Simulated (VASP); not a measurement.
# PrYSe3 (P-1) in VASP: further runs

PrYSe3 is run at these levels: PBE; tasks: single point, relaxation of cell and atoms.

Everything below comes from runs of VASP 6.6.1. Logs are shortened: lines on timing, memory, paths and dates and some standing lists are left out, and cuts for length are marked.

## (1) The cell of the first run

The typed cell holds 5 atoms: a = 5.686 Å, b = 4.183 Å, c = 6.460 Å, α = 80.70°, β = 104.11°, γ = 100.04°.

The cell was built from a structure type or drawn by symmetry, and may not be a known phase.

## (2) Single point, PBE

File INCAR:

```
  PREC = Accurate
  ENCUT = 500
  EDIFF = 1E-6
  ISMEAR = 0
  SIGMA = 0.15
  LREAL = False
  LASPH = True
  NELM = 200
  ALGO = Normal
  ISIF = 2
  LWAVE = False
  LCHARG = False
  GGA = PE
  NBANDS = 28
  GGA_COMPAT = False
  LMAXMIX = 6
```

File KPOINTS:

```
regular mesh
0
Gamma
  3 3 2
```

File POSCAR:

```
PrYSe3
1.0
    5.5740657455      1.0855363196      0.2935743925
   -1.5241278109      3.8523826525      0.5750795257
   -1.8321794588     -0.5135697121      6.1735284179
Pr Y Se
1 1 3
Direct
    0.5000000000      0.5000000000      0.5000000000
    0.0000000000      0.5000000000      0.0000000000
    0.8668873230      1.0632671828      0.6844022347
    0.1331126770     -0.0632671828      0.3155977653
    0.5000000000      0.5000000000      0.0000000000
```

Potentials or basis: VASP PAW PBE potentials, release 64 (Pr_3, Y_sv, Se), 4f in core.

On the command line:

```sh
cat potpaw_PBE.64/Pr_3/POTCAR potpaw_PBE.64/Y_sv/POTCAR potpaw_PBE.64/Se/POTCAR > POTCAR
mpirun -np 1 vasp_std > vasp.out
```

OUTCAR:

```text
PREC = Accurate
   ENCUT = 500
   EDIFF = 1E-6
   ISMEAR = 0
   LREAL = False
   LASPH = True
   NELM = 200
   ISIF = 2
   GGA = PE

 ion  position               nearest neighbor table
   1  0.500  0.500  0.500-   3 2.92   4 2.92   3 3.05   4 3.05   5 3.23   5 3.23   2 3.75   2 3.75

   2  0.000  0.500  0.000-   3 2.83   4 2.83   5 2.84   5 2.84   4 2.93   3 2.93   1 3.75   1 3.75

   3  0.867  0.063  0.684-   2 2.83   1 2.92   2 2.93   1 3.05
   4  0.133  0.937  0.316-   2 2.83   1 2.92   2 2.93   1 3.05
   5  0.500  0.500  0.000-   2 2.84   2 2.84   1 3.23   1 3.23

  LATTYP: Found a triclinic cell.
 ALAT       =    11.4128977535
 B/A-ratio  =     1.0189627679
 C/A-ratio  =     1.3952883628
 COS(alpha) =     0.0012198661
 COS(beta)  =     0.5834471298
 COS(gamma) =     0.8099358590

  Lattice vectors:

 A1 = (   9.6240036801,   6.0234552917,   1.1622283107)
 A2 = (   9.3159520322,   1.6575029271,   6.7606772029)
 A3 = (   6.1901690413,   9.8174410488, -10.9033233919)

Analysis of symmetry for initial positions (statically):
=====================================================================
 Subroutine PRICEL returns:
 Original cell was already a primitive cell.

 Routine SETGRP: Setting up the symmetry group for a
 triclinic supercell.

 Subroutine GETGRP returns: Found  2 space group operations
 (whereof  2 operations were pure point group operations)
 out of a pool of  2 trial point group operations.

The static configuration has the point symmetry S_2 .

Analysis of symmetry for dynamics (positions and initial velocities):
=====================================================================
 Subroutine PRICEL returns:
 Original cell was already a primitive cell.

 Routine SETGRP: Setting up the symmetry group for a
 triclinic supercell.

 Subroutine GETGRP returns: Found  2 space group operations
 (whereof  2 operations were pure point group operations)
 out of a pool of  2 trial point group operations.

The dynamic configuration has the point symmetry S_2 .

 Subroutine INISYM returns: Found  2 space group operations
 (whereof  2 operations are pure point group operations),
 and found     1 'primitive' translations

----------------------------------------------------------------------------------------

                                     Primitive cell

  volume of cell :     145.5853

  direct lattice vectors                    reciprocal lattice vectors
     5.574065745  1.085536320  0.293574393     0.165388472  0.057393123  0.053858460
    -1.524127811  3.852382652  0.575079526    -0.047067652  0.240062178  0.006001799
[... 79 lines left out ...]
   NSW    =      0    number of steps for IOM
   IBRION =     -1    ionic relax: 0-MD 1-quasi-New 2-CG
   NFREE  =      0    steps in history (QN), initial steepest desc. (CG)
   ISIF   =      2    stress and relaxation
   ISYM   =      2    0-nonsym 1-usesym 2-fastsym
   POTIM  = 0.5000    time-step for ionic-motion
   TEBEG  =    0.0;   TEEND  =   0.0 temperature during run
   PSTRESS=    0.0 pullay stress
   NELECT =      40.0000    total number of electrons
   NUPDOWN=      -1.0000    fix difference up-down
   EMIN   =  10.00;   EMAX   =-10.00  energy-range for DOS
   EFERMI =   0.00;   METHOD = LEGACY
   ISMEAR =     0;   SIGMA  =   0.15  broadening in eV -4-tet -1-fermi 0-gaus
   EFERMI_NEDOS =   21; number of points for ismear=-14 and -15
   IALGO  =     38    algorithm
   IMIX   =      4    mixing-type and parameters
     AMIX     =   0.40;   BMIX     =  1.00
     AMIX_MAG =   1.60;   BMIX_MAG =  1.00
  volume/ion in A,a.u.               =      29.12       196.49
  Fermi-wavevector in a.u.,A,eV,Ry     =   1.064279  2.011196 15.411189  1.132690
  Thomas-Fermi vector in A             =   2.199792
   LORBIT       =      0    0 simple, 1 ext, 2 COOP (PROOUT), +10 PAW based schemes
   GGA     = PE    functional components
   LHFCALC =     F    Hartree Fock is set to
   AEXX    =    0.0000 exact exchange contribution
   IVDW    =     0    specifies the selected vdW correction
   LEPSILON=     F    determine dielectric tensor
   LRPA    =     F    only Hartree local field effects (RPA)
 non-spin polarized calculation
 Gauss-broadening in eV      SIGMA  =   0.15
  energy-cutoff  :      500.00
  volume of cell :      145.59
 maximum number of plane-waves:      3712
 NGX is ok and might be reduce to    42
   NGX = 21   NGY = 15   NGZ = 23

 number of electron      40.0000002 magnetization

 Free energy of the ion-electron system (eV)
  ---------------------------------------------------
  ext. energy  EPLUGINS =         0.00000000
  ---------------------------------------------------
  free energy    TOTEN  =       -29.74077229 eV

  energy without entropy =      -29.73722163  energy(sigma->0) =      -29.73899696

 E-fermi :   3.0090     XC(G=0):  -9.1688

 val. band max:        2.8018712704   @ k =   0.3333   0.3333   0.0000
 cond. band min:       3.2057621172   @ k =   0.3333   0.0000   0.5000
 fundamental gap:      0.4038908468
 Fermi energy:         3.0090175415

 k-point     1 :       0.0000    0.0000    0.0000
  band No.  band energies     occupation
      1     -39.8168      2.00000
      2     -33.9626      2.00000
      3     -19.8953      2.00000
      4     -19.7992      2.00000
      5     -19.7527      2.00000
      6     -16.0010      2.00000
[... 299 lines left out ...]
     27       7.0556      0.00000
     28       7.5027      0.00000

------------------------ aborting loop because EDIFF is reached ----------------------------------------

  FORCE on cell =-STRESS in cart. coord.  units (eV):
  Direction    XX          YY          ZZ          XY          YZ          ZX
  --------------------------------------------------------------------------------------
  -------------------------------------------------------------------------------------
  Total        0.3425098      0.1791257      0.0523444      0.1384737      0.0112214     -0.0279295
  in kB        3.7693459      1.9712914      0.5760536      1.5239134      0.1234921     -0.3073658
  external PRESSURE =       2.1055636 kB  Pullay stress =       0.0000000 kB

 VOLUME and BASIS-vectors are now :
 -----------------------------------------------------------------------------
  energy-cutoff  :      500.00
  volume of cell :      145.59
      direct lattice vectors                 reciprocal lattice vectors
     5.574065745  1.085536320  0.293574393     0.165388472  0.057393123  0.053858460
    -1.524127811  3.852382652  0.575079526    -0.047067652  0.240062178  0.006001799
    -1.832179459 -0.513569712  6.173528418    -0.003480372 -0.025091647  0.158861668

 POSITION                                       TOTAL-FORCE (eV/Angst)
 -----------------------------------------------------------------------------------
      1.10888      2.21217      3.52109         0.000000     -0.000000      0.000000
     -0.76206      1.92619      0.28754         0.000000      0.000000      0.000000
      3.48171      0.83328      4.51606         0.001435      0.021452      0.012781
     -1.26395      3.59107      2.52613        -0.001435     -0.021452     -0.012781
      2.02497      2.46896      0.43433         0.000000     -0.000000      0.000000
 -----------------------------------------------------------------------------------
    total drift:                                0.000000     -0.000000     -0.000000

  FREE ENERGIE OF THE ION-ELECTRON SYSTEM (eV)
  ---------------------------------------------------
  free  energy   TOTEN  =       -29.7407722876 eV

  energy  without entropy=      -29.7372216268  energy(sigma->0) =      -29.73899696
```

Wall time 36 s (1 thread of AMD EPYC 7R43 (Zen 3), shared host); peak memory 0.23 GiB.

Results:

* Free energy: -29.7408 eV
* Pressure: 0.2 GPa
* Largest force: 0.025 eV/Å
* Band gap on the k mesh: 0.40 eV (least direct gap 0.72 eV)

Forces on the atoms (eV/Å):
```
Pr   0.000  0.000  0.000
Y    0.000  0.000  0.000
Se   0.001  0.021  0.013
Se  -0.001 -0.021 -0.013
Se   0.000  0.000  0.000
```

Caveat: the k points lie up to 0.51 Å⁻¹ apart; spin-orbit coupling is left out, which moves the levels of the heavy elements; an odd mesh through Γ misses points on the zone boundary, where band edges can lie; the 4f electrons are frozen in the core, so they carry no moment and show no levels.

[end of part 1 of 2]
